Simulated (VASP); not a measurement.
OSZICAR of a VASP run on HgSe (zinc blende):

### OSZICAR
```
       N       E                     dE             d eps       ncg     rms          rms(c)
DAV:   1     0.117377642195E+03    0.11738E+03   -0.87140E+03  1246   0.124E+03
DAV:   2     0.473663438972E+01   -0.11264E+03   -0.10659E+03  1367   0.280E+02
DAV:   3    -0.463732771868E-01   -0.47830E+01   -0.47596E+01  1447   0.588E+01
DAV:   4    -0.744773304377E-01   -0.28104E-01   -0.28086E-01  1337   0.454E+00
DAV:   5    -0.746325131793E-01   -0.15518E-03   -0.15518E-03  1462   0.322E-01    0.820E+00
DAV:   6     0.224845303278E+00    0.29948E+00   -0.63482E-01  1760   0.124E+01    0.628E+00
DAV:   7     0.234966442208E+00    0.10121E-01   -0.13562E-01  1292   0.310E+00    0.275E+00
DAV:   8     0.236114276218E+00    0.11478E-02   -0.17298E-02  1282   0.194E+00    0.221E-01
DAV:   9     0.236333230244E+00    0.21895E-03   -0.22814E-03  1407   0.775E-01    0.899E-02
DAV:  10     0.236342265194E+00    0.90350E-05   -0.19324E-04  1287   0.212E-01    0.308E-02
DAV:  11     0.236331013713E+00   -0.11251E-04   -0.47746E-05  1252   0.858E-02    0.163E-02
DAV:  12     0.236333265393E+00    0.22517E-05   -0.12525E-05  1307   0.566E-02    0.474E-03
DAV:  13     0.236333183503E+00   -0.81890E-07   -0.14251E-06  1267   0.832E-03    0.189E-03
DAV:  14     0.236333250869E+00    0.67366E-07   -0.18855E-07   984   0.565E-03
   1 F= 0.23633325E+00 E0= 0.23626269E+00  d E =0.211689E-03
```

**Question.** Which electronic solver shows in the log?

**Answer.** It is blocked Davidson (ALGO = Normal, or the opening steps of other solvers). The INCAR had ALGO = Normal.

**Question.** Can the final energy be trusted as converged?

**Answer.** The calculation finished and met its thresholds. It stopped with EDIFF = 1E-7, NELM = 100 (optB86b-vdW, plane waves, VASP's PBE PAW potentials (set 64)).

The compound is HgSe in the zinc blende structure. This cell is one point of a volume scan, at 0.94 of the reference volume.
